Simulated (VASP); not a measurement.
GeOs3:

```
CELL_PARAMETERS angstrom
4.02715 0.00000 0.00000
0.00000 4.02715 0.00000
0.00000 0.00000 4.02715
ATOMIC_POSITIONS crystal
Ge 0.00000 0.00000 0.00000
Os 0.00000 0.50000 0.50000
Os 0.50000 0.00000 0.50000
Os 0.50000 0.50000 0.00000
```

The cell was built by a generator and needn't be a form met in nature.

| Property | Result |
| --- | --- |
| Program | VASP 6.6.1 |
| Task | relaxation of cell and atoms |
| Functional | PBE |
| Potentials or basis | VASP PAW PBE potentials, release 64 (Ge_d, Os) |
| Cutoff | 600 eV |
| k mesh | 7 × 7 × 7 |
| Occupations | methfessel-paxton, width 0.1 eV |
| Spin | no spin polarisation |

At the start: pressure -25.0 GPa; volume 16.33 Å³/atom.

Question: How do energy, volume and symmetry change on relaxing?

Answer: Over 5 steps the energy falls by 149.7 meV/atom and the volume is 14.61 Å³/atom (-10.5 %); space group Pm-3m (No. 221, to 0.05 Å).

The path:
| step | energy change (eV) | largest force (eV/Å) | pressure (GPa) | volume (Å³) |
| --- | --- | --- | --- | --- |
| 1 | 0.0000 | 0.0000 | -25.03 | 65.31 |
| 2 | 5.0935 | 0.0000 | 165.89 | 44.05 |
| 3 | -0.5914 | 0.0000 | -3.36 | 59.14 |
| 4 | -0.5977 | 0.0000 | -1.25 | 58.70 |
| 5 | -0.5987 | 0.0000 | -0.07 | 58.45 |

Final structure:
```
Ge Os
1.0
     3.88089    0.00000    0.00000
     0.00000    3.88089    0.00000
     0.00000    0.00000    3.88089
Ge Os
1 3
Cartesian
  0.0000 0.0000 0.0000
  0.0000 1.9404 1.9404
  1.9404 0.0000 1.9404
  1.9404 1.9404 0.0000
```

The PBE cell relaxation behind this (4 atoms in its input) took 4.2 min of wall time on one MPI rank of AMD EPYC 7571. Launch command: `mpirun -np 1 vasp_std > vasp.out`. The host was shared, so the time is rough.
